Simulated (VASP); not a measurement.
Data:

```xyz
2
Lattice="1.5167 -2.6270 0.0000 1.5167 2.6270 0.0000 0.0000 0.0000 5.5561" Properties=species:S:1:pos:R:3 pbc="T T T"
Cd     1.5167     0.8757     1.3890
Cd     1.5167    -0.8757     4.1671
```

All values below come from TPSS meta-GGA, VASP's PBE PAW potentials (set 64) (plane waves; VASP). Settings: 520 eV cut-off, 14×14×7 Γ-centred mesh, first-order Methfessel-Paxton smearing of 0.10 eV, potentials Cd.

Q: The ions and cell shape at fixed volume are relaxed. Give the cell that the relaxation ends in.

A: 
```xyz
2
Lattice="1.5419 -2.6706 0.0000 1.5419 2.6706 0.0000 0.0000 0.0000 5.3762" Properties=species:S:1:pos:R:3 pbc="T T T"
Cd     1.5419     0.8902     1.3440
Cd     1.5419    -0.8902     4.0321
```
Space group P6_3/mmc (194), at a tolerance of 0.03 Å.

Q: How much energy does the relaxation gain?

A: The energy (σ→0) changes by -3.2 meV/atom, in 5 ionic steps.

| step | E(σ→0) (eV) | max force (eV/Å) | pressure (GPa) | volume (Å³) |
|---|---|---|---|---|
| 1 | -18.0525 | 0.000 | -1.36 | 44.27 |
| 2 | -18.0535 | 0.000 | -1.43 | 44.27 |
| 3 | -18.0554 | 0.000 | -1.62 | 44.27 |
| 4 | -18.0587 | 0.000 | -1.74 | 44.27 |
| 5 | -18.0590 | 0.000 | -1.73 | 44.27 |

The compound is Cd in the hcp structure. This cell is one point of a volume scan, at 1.03 of the reference volume. Symmetry was kept, so distortions that lower it aren't found.
